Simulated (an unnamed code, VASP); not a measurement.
# Cross-check of Ga2O3 (partly crystallised Ga2O3) between VASP and the unnamed code, part 3 of 4

One calculation is typed for both programs; each brings its own data sets. How far apart do they land? Of the first pair: The cell is taken from a series of runs on this material, whose earlier steps may have relaxed, scaled, displaced or heated it; both programs get it as it stands.

VASP 6.6.1 and the unnamed code.

So far. Step 2 (VASP: single point, revPBE, pair 1): The run ends at a pressure of 10.64 GPa, with forces up to 1.4 eV/Å.

### 6. VASP: single point, revPBE, start cell, pair 2

Level of this step: revPBE; plane waves and PAW (Ga_d, O) (VASP).

The same cell, functional and mesh now go to VASP, with its own data sets.

INCAR

```
SYSTEM = Ga2O3
PREC = Accurate
ENCUT = 520
EDIFF = 1E-06
NELM = 120
ISMEAR = 0
SIGMA = 0.01
LREAL = Auto
ALGO = Normal
GGA = RE
NBANDS = 408
LORBIT = 11
LWAVE = .FALSE.
LCHARG = .FALSE.
ISIF = 2
LASPH = .TRUE.
GGA_COMPAT = .FALSE.
EFERMI = MIDGAP
NCORE = 2
```

POSCAR

```
Ga2O3
1.0
    9.8088600000      0.0547600000     -0.0582300000
    0.0542100000      9.7207300000      0.1088800000
   -0.0576500000      0.1088800000      9.1998000000
Ga O
32 48
Direct
    0.1335829820      0.8742642274      0.4178774156
    0.0641537438      0.5703233727      0.9434921263
    0.8550210205      0.3409254246      0.4347450938
    0.8591845620      0.0556977737      0.2730348424
    0.3338002826      0.5615103541      0.7708537080
    0.1301525640      0.2828267730      0.4159638910
    0.5442550730      0.9580160668      0.9237791238
    0.8947676792      0.0718784092      0.6079345421
    0.5354610137      0.8391549108      0.5958839005
    0.5523338749      0.8184824089      0.2746848885
    0.1191457632      0.2788855597      0.7944925757
    0.8251944818      0.7738900112      0.4365953532
    0.6075317152      0.5450083140      0.5956364341
    0.1378619886      0.0430423407      0.0711582049
    0.5975879574      0.2461756938      0.0989036650
    0.3343722725      0.0642509217      0.6174128630
    0.5819848803      0.2404472397      0.4482716020
    0.5951577602      0.5590919456      0.9388989006
    0.8194509759      0.7717420900      0.7635045709
    0.3218308356      0.7615509818      0.0637864452
    0.1306408993      0.8613331906      0.7793783845
    0.0684144781      0.5684906864      0.6016637872
    0.3378333748      0.5642255764      0.4327310547
    0.8670960057      0.3425677729      0.1213170092
    0.5960684519      0.5330830859      0.2645347703
    0.8268345576      0.7740117729      0.1034448765
    0.8180278079      0.3575349542      0.7788762096
    0.2976110668      0.3724680723      0.1078366452
    0.3605406983      0.0688744582      0.2814729922
    0.8681522166      0.0551503600      0.9327537264
    0.4601212351      0.2566645364      0.7819351752
    0.0730057844      0.5782475933      0.2627982705
    0.9761432089      0.2280363548      0.2899206744
    0.9237105759      0.7025595438      0.2711790456
    0.5069965707      0.1665810285      0.6121203796
    0.9229807969      0.6931972123      0.6013467531
    0.2059234470      0.9212639075      0.6021852332
    0.2728459269      0.1786681587      0.1265064924
    0.5149200074      0.4319551701      0.4370260781
    0.7289062662      0.9050525817      0.9332596455
    0.2455810492      0.4742714195      0.6033024101
    0.5281877863      0.1648647104      0.2715935026
    0.9539400881      0.9388440745      0.7642586348
    0.1733290965      0.6522256330      0.0991846156
    0.4290845358      0.6591774497      0.2665073536
    0.9157792088      0.7030782257      0.9360610737
    0.2175837348      0.9087745397      0.9490556891
    0.4521641387      0.9300309024      0.7481649333
    0.0053240422      0.4610921863      0.1061334270
    0.0357842482      0.1711227173      0.9432652748
    0.1550573593      0.6676995082      0.7759222883
    0.9539850440      0.9672497863      0.1082454393
    0.2748101740      0.1567814102      0.4401325938
    0.9534165797      0.9517751337      0.4375625743
    0.7415235560      0.3952664320      0.2710865788
    0.6773679154      0.6370052113      0.7673738566
    0.5003607397      0.4402653341      0.7742450832
    0.4642489497      0.9233522381      0.4199111529
    0.4407021543      0.6621451872      0.5963681513
    0.5319877489      0.1529231376      0.9381320654
    0.2839059839      0.1867585996      0.7652772418
    0.2299787980      0.4231439496      0.9187938599
    0.8040191506      0.1644888730      0.7689198120
    0.6639163006      0.6520412571      0.1077051234
    0.6631993313      0.6616370841      0.4214525372
    0.7337554818      0.8903210567      0.2631240272
    0.7683788144      0.1587402153      0.4514401469
    0.9947688947      0.4392775294      0.7781796186
    0.4941167809      0.4134699961      0.1029754785
    0.7236871582      0.8738429941      0.6004691709
    0.2354680966      0.4290457781      0.2954408577
    0.7765714124      0.1665132146      0.1041968080
    0.0330875515      0.2164099501      0.5981395218
    0.2157035276      0.9396513495      0.2488153196
    0.4204102499      0.6585938270      0.9236366870
    0.7475568615      0.4043200239      0.5949485719
    0.7378894728      0.3997825968      0.9562315458
    0.4618895265      0.8976403156      0.1018349040
    0.1647527068      0.6805814781      0.4255083631
    0.0097278101      0.4543670336      0.4379872353
```

KPOINTS

```
Automatic mesh
0
Gamma
1 1 1
0 0 0
```

Potentials, in the order of the species: Ga_d and O (PBE family, release 64).

Run with:

```sh
> mpirun -np 8 vasp_gam
```

Numbers of over 12 decimals in the logs are rounded to 6 here.

Output:

```text
[banner, memory and clock lines left out]
running    8 mpi-ranks, on    1 nodes
[...]
[... a notice as in an earlier step ...]

 LDA part: xc-table for (Slater+PW92), standard interpolation
 POSCAR, INCAR and KPOINTS ok, starting setup
[...]
entering main loop
       N       E                     dE             d eps       ncg     rms          rms(c)
DAV:   1     0.204129512131E+05    0.20413E+05   -0.25019E+05   848   0.365E+03
DAV:   2     0.493966522072E+04   -0.15473E+05   -0.14670E+05   816   0.108E+03
DAV:   3     0.245743365756E+03   -0.46939E+04   -0.44191E+04  1024   0.396E+02
DAV:   4    -0.454421440981E+03   -0.70016E+03   -0.68374E+03   968   0.158E+02
[...]
DAV:  17    -0.443982157353E+03   -0.13954E-04   -0.18060E-04   944   0.580E-02    0.980E-03
DAV:  18    -0.443982157165E+03    0.18744E-06   -0.32610E-05  1112   0.403E-02    0.542E-03
DAV:  19    -0.443982156953E+03    0.21202E-06   -0.57771E-06   864   0.258E-02
   1 F= -.44398216E+03 E0= -.44398216E+03  d E =0.000000E+00
```

Hardware: 8 MPI ranks of AMD EPYC 7R43 (Zen 3), shared host.

Parts of OUTCAR (step 6):

```text
  Total       20.2708510      7.3461807      9.1779139     -0.0958888     -0.0432682      0.5161161
  in kB       37.0317604     13.4203543     16.7666522     -0.1751743     -0.0790445      0.9428655
  external PRESSURE =      22.4062556 kB  Pullay stress =       0.0000000 kB

 POSITION                                       TOTAL-FORCE (eV/Angst)
 -----------------------------------------------------------------------------------
      1.33360      8.55130      3.93180         0.128072     -0.074941     -0.014184
      0.60580      5.65020      8.73830         0.007864     -0.043675      0.007441
      8.38020      3.40820      3.98690        -0.021606     -0.006702      0.062620
      8.41490      0.61820      2.46790        -0.037829      0.013423      0.013320
      3.26020      5.56050      7.13340        -0.011183      0.032946      0.001507
      1.26800      2.80170      3.85000         0.119085      0.031337     -0.001221
      5.33720      9.44300      8.57120        -0.173837      0.064507     -0.016176
      8.74550      0.81390      5.54860        -0.068810     -0.038913      0.012776
      5.26340      8.25140      5.54220        -0.155234     -0.030844     -0.009423
      5.44630      8.01640      2.58400        -0.078929     -0.024187      0.019144
      1.13800      2.80400      7.33260        -0.025443      0.034775      0.001760
      8.11100      7.61550      4.05280         0.055331      0.007123      0.008786
      5.95440      5.39600      5.50370         0.069663      0.004673      0.022837
      1.35050      0.43370      0.65130         0.093141     -0.001599     -0.012279
[...]
-----------------------------------------------------------------------------------
    total drift:                                0.014030     -0.002926      0.021381

  FREE ENERGIE OF THE ION-ELECTRON SYSTEM (eV)
  ---------------------------------------------------
  free  energy   TOTEN  =      -443.9821569534 eV

  energy  without entropy=     -443.9821569534  energy(sigma->0) =     -443.98215695

[... 1 part as in an earlier step ...]

[... 2 further parts left out ...]
[key lines of the parts left out:]
E-fermi :   4.5844
```

The run ends at a pressure of 2.24 GPa, with forces up to 0.19 eV/Å.

### 7. Differences

Forces on 10 of the 80 atoms, those with the largest forces and the largest differences (eV/Å; atoms numbered as in POSCAR):

```
atom         unnamed x, y, z            VASP x, y, z
 Ga1   0.117, -0.072, -0.007   0.128, -0.075, -0.014
 Ga6    0.074, 0.058, -0.006    0.119, 0.031, -0.001
 Ga7   -0.166, 0.066, -0.005   -0.174, 0.065, -0.016
 Ga9  -0.148, -0.041, -0.020  -0.155, -0.031, -0.009
Ga21    0.147, -0.086, 0.011    0.159, -0.076, 0.020
Ga24   0.019, -0.099, -0.026   0.079, -0.069, -0.043
Ga31     0.155, 0.065, 0.027     0.162, 0.064, 0.042
 O41    0.018, -0.097, 0.004    0.016, -0.146, 0.004
 O61   -0.096, -0.099, 0.002   -0.121, -0.082, 0.018
 O70    0.113, 0.079, -0.006    0.109, 0.118, -0.005
```

The forces differ by 15 meV/Å r.m.s., which is 30.6 % of the r.m.s. force of 0.050 eV/Å (both taken over all components).

### 8. The unnamed code: relaxation, revPBE

The two programs are compared at the cell with which this relaxation starts, whose forces are those of its first step. The cell compared in this pair holds 885.79 Å³, against 877.02 Å³ for the pair before.

The structure compared here is the start of the unnamed-code relaxation; VASP solves that cell, so the two are compared at the walk's first step.

input.yaml

```yaml
crystal:
  lattice:
    - [9.90849, 0.15384, -0.05823]
    - [0.15197, 9.72128, 0.10888]
    - [-0.05714, 0.1083, 9.1998]
  atoms:
    - { symbol: Ga, position: [0.13358, 0.87426, 0.41788] }
    - { symbol: Ga, position: [0.06415, 0.57032, 0.94349] }
    - { symbol: Ga, position: [0.85502, 0.34093, 0.43475] }
    - { symbol: Ga, position: [0.85918, 0.0557, 0.27303] }
    - { symbol: Ga, position: [0.3338, 0.56151, 0.77085] }
    - { symbol: Ga, position: [0.13015, 0.28283, 0.41596] }
    - { symbol: Ga, position: [0.54426, 0.95802, 0.92378] }
    - { symbol: Ga, position: [0.89477, 0.07188, 0.60793] }
    - { symbol: Ga, position: [0.53546, 0.83915, 0.59588] }
    - { symbol: Ga, position: [0.55233, 0.81848, 0.27469] }
    - { symbol: Ga, position: [0.11915, 0.27889, 0.79449] }
    - { symbol: Ga, position: [0.82519, 0.77389, 0.43659] }
    - { symbol: Ga, position: [0.60753, 0.54501, 0.59564] }
    - { symbol: Ga, position: [0.13786, 0.04304, 0.07116] }
    - { symbol: Ga, position: [0.59759, 0.24618, 0.0989] }
    - { symbol: Ga, position: [0.33437, 0.06425, 0.61741] }
    - { symbol: Ga, position: [0.58198, 0.24045, 0.44827] }
    - { symbol: Ga, position: [0.59516, 0.55909, 0.9389] }
    - { symbol: Ga, position: [0.81945, 0.77174, 0.76351] }
    - { symbol: Ga, position: [0.32183, 0.76155, 0.06379] }
    - { symbol: Ga, position: [0.13064, 0.86133, 0.77938] }
    - { symbol: Ga, position: [0.06841, 0.56849, 0.60166] }
    - { symbol: Ga, position: [0.33783, 0.56423, 0.43273] }
    - { symbol: Ga, position: [0.8671, 0.34257, 0.12132] }
    - { symbol: Ga, position: [0.59607, 0.53308, 0.26454] }
    - { symbol: Ga, position: [0.82683, 0.77401, 0.10344] }
    - { symbol: Ga, position: [0.81803, 0.35753, 0.77888] }
    - { symbol: Ga, position: [0.29761, 0.37247, 0.10784] }
    - { symbol: Ga, position: [0.36054, 0.06887, 0.28147] }
    - { symbol: Ga, position: [0.86815, 0.05515, 0.93275] }
    - { symbol: Ga, position: [0.46012, 0.25666, 0.78194] }
    - { symbol: Ga, position: [0.07301, 0.57825, 0.2628] }
    - { symbol: O, position: [0.97614, 0.22804, 0.28992] }
    - { symbol: O, position: [0.92371, 0.70256, 0.27118] }
    - { symbol: O, position: [0.507, 0.16658, 0.61212] }
    - { symbol: O, position: [0.92298, 0.6932, 0.60135] }
    - { symbol: O, position: [0.20592, 0.92126, 0.60218] }
    - { symbol: O, position: [0.27285, 0.17867, 0.12651] }
    - { symbol: O, position: [0.51492, 0.43196, 0.43703] }
    - { symbol: O, position: [0.72891, 0.90505, 0.93326] }
    - { symbol: O, position: [0.24558, 0.47427, 0.6033] }
    - { symbol: O, position: [0.52819, 0.16486, 0.27159] }
    - { symbol: O, position: [0.95394, 0.93884, 0.76426] }
    - { symbol: O, position: [0.17333, 0.65223, 0.09919] }
    - { symbol: O, position: [0.42908, 0.65918, 0.26651] }
    - { symbol: O, position: [0.91578, 0.70308, 0.93606] }
    - { symbol: O, position: [0.21758, 0.90877, 0.94906] }
    - { symbol: O, position: [0.45216, 0.93003, 0.74816] }
    - { symbol: O, position: [0.00532, 0.46109, 0.10613] }
    - { symbol: O, position: [0.03578, 0.17112, 0.94327] }
    - { symbol: O, position: [0.15506, 0.6677, 0.77592] }
    - { symbol: O, position: [0.95399, 0.96725, 0.10825] }
    - { symbol: O, position: [0.27481, 0.15678, 0.44013] }
    - { symbol: O, position: [0.95342, 0.95178, 0.43756] }
    - { symbol: O, position: [0.74152, 0.39527, 0.27109] }
    - { symbol: O, position: [0.67737, 0.63701, 0.76737] }
    - { symbol: O, position: [0.50036, 0.44027, 0.77424] }
    - { symbol: O, position: [0.46425, 0.92335, 0.41991] }
    - { symbol: O, position: [0.4407, 0.66215, 0.59637] }
    - { symbol: O, position: [0.53199, 0.15292, 0.93813] }
    - { symbol: O, position: [0.28391, 0.18676, 0.76528] }
    - { symbol: O, position: [0.22998, 0.42314, 0.91879] }
    - { symbol: O, position: [0.80402, 0.16449, 0.76892] }
    - { symbol: O, position: [0.66392, 0.65204, 0.10771] }
    - { symbol: O, position: [0.6632, 0.66164, 0.42145] }
    - { symbol: O, position: [0.73376, 0.89032, 0.26312] }
    - { symbol: O, position: [0.76838, 0.15874, 0.45144] }
    - { symbol: O, position: [0.99477, 0.43928, 0.77818] }
    - { symbol: O, position: [0.49412, 0.41347, 0.10298] }
    - { symbol: O, position: [0.72369, 0.87384, 0.60047] }
    - { symbol: O, position: [0.23547, 0.42905, 0.29544] }
    - { symbol: O, position: [0.77657, 0.16651, 0.1042] }
    - { symbol: O, position: [0.03309, 0.21641, 0.59814] }
    - { symbol: O, position: [0.2157, 0.93965, 0.24882] }
    - { symbol: O, position: [0.42041, 0.65859, 0.92364] }
    - { symbol: O, position: [0.74756, 0.40432, 0.59495] }
    - { symbol: O, position: [0.73789, 0.39978, 0.95623] }
    - { symbol: O, position: [0.46189, 0.89764, 0.10184] }
    - { symbol: O, position: [0.16475, 0.68058, 0.42551] }
    - { symbol: O, position: [0.00973, 0.45437, 0.43799] }
kpoints:
  mp_grid: { grid: [1, 1, 1] }
hamiltonian:
  xc: revpbe
  pseudopotentials: { kind: paw, paw: { folder: soft_1 } }
scf:
  occupations: { method: fixed }
output:
  forces: true
  eigenvalues: true
  stress: true
relax:
  f_tol: 0.05
  max_steps: 70
```

Run with:

```sh
> dft run input.yaml --threads 4 --pin off --max-ram 8192MiB --backend cpu --events-out ev --progress --plain --runs-dir out
```

Output:

```text
[...]
Crystal: 80 atoms, lattice volume = 885.788 Å³
Basis set: ecut = 420 eV, 17321 PW (Γ), exchange–correlation on 144×144×128 points (8 copies of the dense FFT grid, shifted against one another)
Bands: 432, of which v1, the nominal top of the filled ones, is band 352 counted from 1 (351 counted from 0)
Symmetry: 1 space group operations
[...]
k-points: 1
[...]
- { symbol: O, position: [0.921043, 0.700447, 0.270404] }
    - { symbol: O, position: [0.507506, 0.165383, 0.612035] }
    - { symbol: O, position: [0.921281, 0.691768, 0.600703] }
    - { symbol: O, position: [0.206844, 0.921732, 0.603245] }
    - { symbol: O, position: [0.272652, 0.177441, 0.127132] }
    - { symbol: O, position: [0.516184, 0.432044, 0.436438] }
    - { symbol: O, position: [0.728817, 0.906393, 0.934197] }
[...]
- { symbol: O, position: [0.740689, 0.404708, 0.953828] }
    - { symbol: O, position: [0.461171, 0.897825, 0.104006] }
    - { symbol: O, position: [0.163178, 0.680201, 0.425549] }
    - { symbol: O, position: [0.010594, 0.453407, 0.438009] }
```

Elapsed: 34 s, on 4 threads of Intel Xeon Platinum 8488C (Sapphire Rapids), shared host; peak memory 1.4 GiB.

(Part 3 of 4 ends here.)

[Lines on the potential files, build, host, timing and source positions are cut from VASP's logs without a mark.]

[Logs are printed without paths, hosts, clocks, repeated set-up lines and the standing remarks that a program may print on its own settings, such as how far it seeks lower states.]

[Hosts, paths, dates, database ids (printed as entryN), source tags and the programs' standing remarks are cut or masked in the printed files.]

[VASP runs that did not converge can be left out without a line of their own.]
